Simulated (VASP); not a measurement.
These are PBEsol GGA, VASP's PBE PAW potentials (set 64) (plane waves; VASP) values and carry that method's errors.

VASP ran on this input.

File KPOINTS:
```
k-points along high-symmetry lines
15
Line-mode
Reciprocal
  0.000000   0.000000   0.000000 ! GAMMA
  0.000000   0.500000   0.000000 ! X

  0.000000   0.500000   0.000000 ! X
  0.500000   0.500000   0.000000 ! M

  0.500000   0.500000   0.000000 ! M
  0.000000   0.000000   0.000000 ! GAMMA

  0.000000   0.000000   0.000000 ! GAMMA
  0.500000   0.500000   0.500000 ! R

  0.500000   0.500000   0.500000 ! R
  0.000000   0.500000   0.000000 ! X

  0.500000   0.500000   0.500000 ! R
  0.500000   0.500000   0.000000 ! M
```

**INCAR**
```
! general
SYSTEM  = PbTiO3
PREC    = Accurate
ENCUT   = 520   ! plane-wave cut-off (eV)
LREAL   = .False.
LASPH   = .True.
ICHARG  = 11   ! fixed density

! electronic loop
EDIFF   = 1E-7   ! SCF stop (eV)
NELM    = 100
ALGO    = Normal   ! blocked Davidson
LMAXMIX = 4   ! l cut-off of mixed one-centre charges

! smearing
ISMEAR  = 0   ! Gaussian
SIGMA   = 0.05

! functional
GGA     = PS

! output
LWAVE   = .False.
LCHARG  = .False.
LORBIT  = 11
```

### POSCAR
```
PbTiO3
3.9226410
  0.9999999943   0.0000000000   0.0000000000
  0.0000000000   0.9999999943   0.0000000000
  0.0000000000   0.0000000000   0.9999999943
Ti Pb O
1 1 3
Cartesian
  0.4999999971   0.4999999971   0.4999999971
  0.0000000000   0.0000000000   0.0000000000
  0.4999999971   0.0000000000   0.4999999971
  0.0000000000   0.4999999971   0.4999999971
  0.4999999971   0.4999999971   0.0000000000
```

POTCAR, in this order: Ti_sv Pb_d O (PBE.64 set). Program: vasp_std. Read from the step before: CHGCAR.

Output of the run:

OUTCAR:
```
 ion  position               nearest neighbor table
   1  0.500  0.500  0.500-   3 1.96   4 1.96   5 1.96   5 1.96   3 1.96   4 1.96   2 3.40   2 3.40
                             2 3.40   2 3.40   2 3.40   2 3.40   2 3.40   2 3.40
   2  0.000  0.000  0.000-   3 2.77   4 2.77   5 2.77   3 2.77   4 2.77   4 2.77   5 2.77   4 2.77
                             3 2.77   5 2.77   3 2.77   5 2.77   1 3.40   1 3.40   1 3.40   1 3.40
   3  0.500  0.000  0.500-   1 1.96   1 1.96   2 2.77   2 2.77   2 2.77   2 2.77
   4  0.000  0.500  0.500-   1 1.96   1 1.96   2 2.77   2 2.77   2 2.77   2 2.77
   5  0.500  0.500  0.000-   1 1.96   1 1.96   2 2.77   2 2.77   2 2.77   2 2.77
  LATTYP: Found a simple cubic cell.
 ALAT       =     3.9226409776
 Subroutine PRICEL returns:
 Original cell was already a primitive cell.
 Subroutine GETGRP returns: Found 48 space group operations
The static configuration has the point symmetry O_h .
The dynamic configuration has the point symmetry O_h .
 Subroutine INISYM returns: Found 48 space group operations
   k-points           NKPTS =     90   k-points in BZ     NKDIM =     90   number of bands    NBANDS=     26
   number of dos      NEDOS =    301   number of ions     NIONS =      5
   total plane-waves  NPLWV =  27000
   dimension x,y,z NGX =    30 NGY =   30 NGZ =   30
   dimension x,y,z NGXF=    60 NGYF=   60 NGZF=   60
   ions per type =               1   1   3
   PREC   = accura    normal or accurate (medium, high low for compatibility)
   ISTART =      0    job   : 0-new  1-cont  2-samecut
   ICHARG =     11    charge: 1-file 2-atom 10-const
   ISPIN  =      1    spin polarized calculation?
   LNONCOLLINEAR =      F non collinear calculations
   LSORBIT =      F    spin-orbit coupling
   INIWAV =      1    electr: 0-lowe 1-rand  2-diag
   ENCUT  =  520.0 eV  38.22 Ry    6.18 a.u.   7.29  7.29  7.29*2*pi/ulx,y,z
   NELM   =    100;   NELMIN=  2; NELMDL= -5     # of ELM steps
   EDIFF  = 0.1E-06   stopping-criterion for ELM
   LREAL  =      F    real-space projection
   NLSPLINE    = F    spline interpolate recip. space projectors
   LMAXMIX     =    4 max onsite mixed and CHGCAR
   VOSKOWN=      0    Vosko Wilk Nusair interpolation
   EDIFFG = 0.1E-05   stopping-criterion for IOM
   NSW    =      0    number of steps for IOM
   NBLOCK =      1;   KBLOCK =      1    inner block; outer block
   IBRION =     -1    ionic relax: 0-MD 1-quasi-New 2-CG
   NFREE  =      0    steps in history (QN), initial steepest desc. (CG)
   ISIF   =      2    stress and relaxation
   ISYM   =      2    0-nonsym 1-usesym 2-fastsym
   TEIN   =    0.0    initial temperature
   TEBEG  =    0.0;   TEEND  =   0.0 temperature during run
   SMASS  =  -3.00    Nose mass-parameter (am)
   PSTRESS=    0.0 pullay stress
   NELECT =      44.0000    total number of electrons
   EFERMI =   0.00;   METHOD = LEGACY
   ISMEAR =     0;   SIGMA  =   0.05  broadening in eV -4-tet -1-fermi 0-gaus
   IALGO  =     38    algorithm
   LDIAG  =      T    sub-space diagonalisation (order eigenvalues)
   IMIX   =      4    mixing-type and parameters
     AMIX     =   0.40;   BMIX     =  1.00
     AMIX_MAG =   1.60;   BMIX_MAG =  1.00
     AMIN     =   0.10
   GGA     = PS    functional components
   VOSKOWN =     0    Vosko Wilk Nusair interpolation
   LHFCALC =     F    Hartree Fock is set to
   LHFONE  =     F    Hartree Fock one center treatment
   AEXX    =    0.0000 exact exchange contribution
   IVDW    =     0    specifies the selected vdW correction
   LEPSILON=     F    determine dielectric tensor
   LRPA    =     F    only Hartree local field effects (RPA)
  energy-cutoff  :      520.00
  volume of cell :       60.36
      direct lattice vectors                 reciprocal lattice vectors
     3.922640978  0.000000000  0.000000000     0.254930289  0.000000000  0.000000000
     0.000000000  3.922640978  0.000000000     0.000000000  0.254930289  0.000000000
     0.000000000  0.000000000  3.922640978     0.000000000  0.000000000  0.254930289
 k-point     1 :   0.0000 0.0000 0.0000  plane waves:    1647
 k-point     2 :   0.0000 0.0357 0.0000  plane waves:    1627
 k-point     3 :   0.0000 0.0714 0.0000  plane waves:    1635
 k-point     4 :   0.0000 0.1071 0.0000  plane waves:    1631
 k-point     5 :   0.0000 0.1429 0.0000  plane waves:    1639
...
```

OSZICAR:
```
       N       E                     dE             d eps       ncg     rms          rms(c)
DAV:   1     0.546208320810E+03    0.54621E+03   -0.23298E+04  4696   0.214E+03
DAV:   2     0.406863097439E+02   -0.50552E+03   -0.49682E+03  4940   0.565E+02
DAV:   3    -0.342108267592E+02   -0.74897E+02   -0.70983E+02  7672   0.198E+02
DAV:   4    -0.393296956183E+02   -0.51189E+01   -0.50168E+01  6150   0.482E+01
DAV:   5    -0.396266168452E+02   -0.29692E+00   -0.29657E+00  7056   0.100E+01
DAV:   6    -0.396342524870E+02   -0.76356E-02   -0.76335E-02  6418   0.153E+00
DAV:   7    -0.396345534736E+02   -0.30099E-03   -0.30096E-03  7226   0.279E-01
DAV:   8    -0.396345598453E+02   -0.63717E-05   -0.63712E-05  6302   0.347E-02
DAV:   9    -0.396345600433E+02   -0.19806E-06   -0.19807E-06  6860   0.605E-03
DAV:  10    -0.396345600506E+02   -0.72578E-08   -0.72582E-08  4632   0.971E-04
   1 F= -.39634560E+02 E0= -.39634560E+02  d E =-.160134E-30
```

### OUTCAR
```
 val. band max:        6.4866142170   @ k =   0.0000   0.5000   0.0000

 cond. band min:       8.0441396905   @ k =   0.0000   0.0000   0.0000



 k-point     1 :       0.0000    0.0000    0.0000
  band No.  band energies     occupation
      1     -50.1603      2.00000
      2     -26.5112      2.00000
      3     -26.5112      2.00000
      4     -26.5112      2.00000
      5     -11.5863      2.00000
      6     -10.4371      2.00000
      7     -10.4371      2.00000
      8      -9.0253      2.00000
      9      -9.0253      2.00000
     10      -9.0253      2.00000
     11      -8.8821      2.00000
     12      -8.8821      2.00000
     13       0.5081      2.00000
     14       2.4382      2.00000
     15       2.4382      2.00000
     16       2.4382      2.00000
     17       4.8703      2.00000
     18       4.8703      2.00000
     19       4.8703      2.00000
     20       5.4298      2.00000
     21       5.4298      2.00000
     22       5.4298      2.00000
     23       8.0441      0.00000
     24       8.0441      0.00000
     25       8.0441      0.00000
     26      10.3451      0.00000

 k-point     2 :       0.0000    0.0357    0.0000
  band No.  band energies     occupation
      1     -50.1603      2.00000
      2     -26.5121      2.00000
      3     -26.5112      2.00000
      4     -26.5112      2.00000
      5     -11.5798      2.00000
      6     -10.4346      2.00000
      7     -10.4344      2.00000
      8      -9.0259      2.00000
      9      -9.0259      2.00000
     10      -9.0253      2.00000
     11      -8.8847      2.00000
     12      -8.8816      2.00000
     13       0.4735      2.00000
     14       2.4435      2.00000
     15       2.4435      2.00000
     16       2.4688      2.00000
     17       4.8584      2.00000
     18       4.8584      2.00000
     19       4.8671      2.00000
     20       5.3976      2.00000
     21       5.4214      2.00000
     22       5.4214      2.00000
     23       8.0442      0.00000
...
```

The density is held fixed in this step, so its total energy and stress have no physical meaning. Unless said otherwise, spin-orbit coupling is left out, though it shifts the bands of the heavy elements here.

The compound is PbTiO3 in the cubic perovskite structure, the ideal cubic form; the compound distorts at low or room temperature. It was relaxed first.
